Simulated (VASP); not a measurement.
# RbH3Pb (Pm-3m) in VASP: notebook, part 2 of 2

VASP 6.6.1.

## (3) Relaxation of cell and atoms, PBE

This run uses another cell than the first one, of 20.55 Å³/atom, 1.034 times its volume.

Contents of INCAR:

```
PREC = Accurate
ENCUT = 600
EDIFF = 1E-6
ISMEAR = 0
SIGMA = 0.02
LREAL = False
LASPH = True
NELM = 100
ALGO = Normal
ISIF = 3
LWAVE = False
LCHARG = False
GGA = PE
IBRION = 2
NSW = 100
EDIFFG = -0.003
```

Contents of KPOINTS:

```
regular mesh
0
Gamma
  6 6 6
```

Contents of POSCAR:

```
RbH3Pb
1.0
    4.6834306624      0.0000000000      0.0000000000
    0.0000000000      4.6834306624      0.0000000000
    0.0000000000      0.0000000000      4.6834306624
Rb Pb H
1 1 3
Direct
    0.0000000000      0.0000000000      0.0000000000
    0.5000000000      0.5000000000      0.5000000000
    0.5000000000      0.5000000000      0.0000000000
    0.5000000000      0.0000000000      0.5000000000
    0.0000000000      0.5000000000      0.5000000000
```

Potentials or basis: VASP PAW PBE potentials, release 64 (Rb_sv, Pb_d, H).

The run is started by

```
$ cat potpaw_PBE.64/Rb_sv/POTCAR potpaw_PBE.64/Pb_d/POTCAR potpaw_PBE.64/H/POTCAR > POTCAR
$ mpirun -np 1 vasp_std > vasp.out
```

OUTCAR:

```text
PREC = Accurate
   ENCUT = 600
   EDIFF = 1E-6
   ISMEAR = 0
   LREAL = False
   LASPH = True
   NELM = 100
   ISIF = 3
   GGA = PE
   IBRION = 2
   NSW = 100
   EDIFFG = -0.003

 ion  position               nearest neighbor table
   1  0.000  0.000  0.000-   3 3.31   4 3.31   5 3.31   4 3.31   5 3.31   3 3.31   5 3.31   5 3.31
                             3 3.31   4 3.31   4 3.31   3 3.31   2 4.06   2 4.06   2 4.06   2 4.06
   2  0.500  0.500  0.500-   3 2.34   4 2.34   5 2.34   3 2.34   4 2.34   5 2.34   1 4.06   1 4.06
                             1 4.06   1 4.06   1 4.06   1 4.06   1 4.06   1 4.06
   3  0.500  0.500  0.000-   2 2.34   2 2.34   1 3.31   1 3.31   1 3.31   1 3.31
   4  0.500  0.000  0.500-   2 2.34   2 2.34   1 3.31   1 3.31   1 3.31   1 3.31
   5  0.000  0.500  0.500-   2 2.34   2 2.34   1 3.31   1 3.31   1 3.31   1 3.31

  LATTYP: Found a simple cubic cell.
[... 192 lines left out ...]
  -------------------------------------------------------------------------------------
  Total       -0.4540320     -0.4540320     -0.4540320     -0.0000000      0.0000000     -0.0000000
  in kB       -7.0811665     -7.0811665     -7.0811665     -0.0000000      0.0000000     -0.0000000
  external PRESSURE =      -7.0811665 kB  Pullay stress =       0.0000000 kB
[... 104 lines left out ...]
--------------------------------------- Ionic step        4  -------------------------------------------

 number of electron      25.9999998 magnetization

 Free energy of the ion-electron system (eV)
  ---------------------------------------------------
  ext. energy  EPLUGINS =         0.00000000
  ---------------------------------------------------
  free energy    TOTEN  =       -14.08664958 eV

  energy without entropy =      -14.08664958  energy(sigma->0) =      -14.08664958

 E-fermi :   2.7921     XC(G=0):  -8.0197

 val. band max:        2.6921393775   @ k =   0.0000   0.0000   0.0000
 cond. band min:       3.0554531256   @ k =   0.0000   0.0000   0.0000
 fundamental gap:      0.3633137481
 Fermi energy:         2.7920777628

 k-point     1 :       0.0000    0.0000    0.0000
  band No.  band energies     occupation
      1     -25.5001      2.00000
      2     -14.5784      2.00000
      3     -14.5784      2.00000
      4     -14.5345      2.00000
      5     -14.5345      2.00000
      6     -14.5345      2.00000
[... 421 lines left out ...]
  FREE ENERGIE OF THE ION-ELECTRON SYSTEM (eV)
  ---------------------------------------------------
  free  energy   TOTEN  =       -14.0866495752 eV

  energy  without entropy=      -14.0866495752  energy(sigma->0) =      -14.08664958

 reached required accuracy - stopping structural energy minimisation
```

CONTCAR:

```text
RbH3Pb
   1.00000000000000
     4.6343613629817559    0.0000000000000000   -0.0000000000000000
    -0.0000000000000000    4.6343613629817559    0.0000000000000000
    -0.0000000000000000    0.0000000000000000    4.6343613629817559
  Rb              Pb              H
     1     1     3
Direct
     0.0000000000000000    0.0000000000000000    0.0000000000000000
     0.5000000000000000    0.5000000000000000    0.5000000000000000
     0.5000000000000000    0.5000000000000000    0.0000000000000000
     0.5000000000000000    0.0000000000000000    0.5000000000000000
     0.0000000000000000    0.5000000000000000    0.5000000000000000

  0.00000000E+00  0.00000000E+00  0.00000000E+00
  0.00000000E+00  0.00000000E+00  0.00000000E+00
  0.00000000E+00  0.00000000E+00  0.00000000E+00
  0.00000000E+00  0.00000000E+00  0.00000000E+00
  0.00000000E+00  0.00000000E+00  0.00000000E+00
```

Run time: 72 s. Hardware: 1 thread of Intel Xeon 6975P-C (Granite Rapids), shared host; peak memory 0.27 GiB.

What came out:

- Free energy: -14.0866 eV
- Relaxed volume: 19.91 Å³/atom
- Relaxed cell: a = 4.634 Å, b = 4.634 Å, c = 4.634 Å, α = 90.00°, β = 90.00°, γ = 90.00°
- Space group after relaxing (to 0.05 Å): Pm-3m (No. 221)
- Energy gained by relaxing: 1.5 meV/atom
- Ionic steps: 4
- Pressure after relaxing: 0.0 GPa
- Band gap on the k mesh: 0.36 eV, direct

The path:
```
step  energy change (eV)  largest force (eV/Å)  pressure (GPa)  volume (Å³)
   1              0.0000                0.0000           -0.71       102.73
   2             -0.0048                0.0000           -0.42       101.38
   3             -0.0072                0.0000           -0.07        99.84
   4             -0.0073                0.0000            0.00        99.53
```

Final structure:
```
Rb Pb H
1.0
     4.63436    0.00000    0.00000
     0.00000    4.63436    0.00000
     0.00000    0.00000    4.63436
Rb Pb H
1 1 3
Direct
  0.00000 0.00000 0.00000
  0.50000 0.50000 0.50000
  0.50000 0.50000 0.00000
  0.50000 0.00000 0.50000
  0.00000 0.50000 0.50000
```

Levels at points of the mesh, in eV from the valence-band top:
| k point | band 10 | band 11 | band 12 | band 13 | band 14 | band 15 | band 16 | band 17 |
| --- | --- | --- | --- | --- | --- | --- | --- | --- |
| (0.00, 0.00, 0.00) | -10.01 | -2.34 | -2.34 | 0.00 | 0.36 | 0.36 | 0.36 | 4.80 |
| (0.50, 0.00, 0.00) | -9.29 | -5.11 | -2.09 | -0.18 | 0.37 | 0.37 | 3.08 | 3.27 |
| (0.50, 0.50, 0.00) | -8.95 | -4.63 | -4.63 | -1.13 | 1.10 | 1.37 | 4.20 | 4.20 |
| (0.50, 0.50, 0.50) | -8.26 | -4.75 | -4.75 | -4.75 | 3.30 | 3.30 | 3.30 | 6.03 |

Caveat: spin-orbit coupling is left out, which moves the levels of the heavy elements.
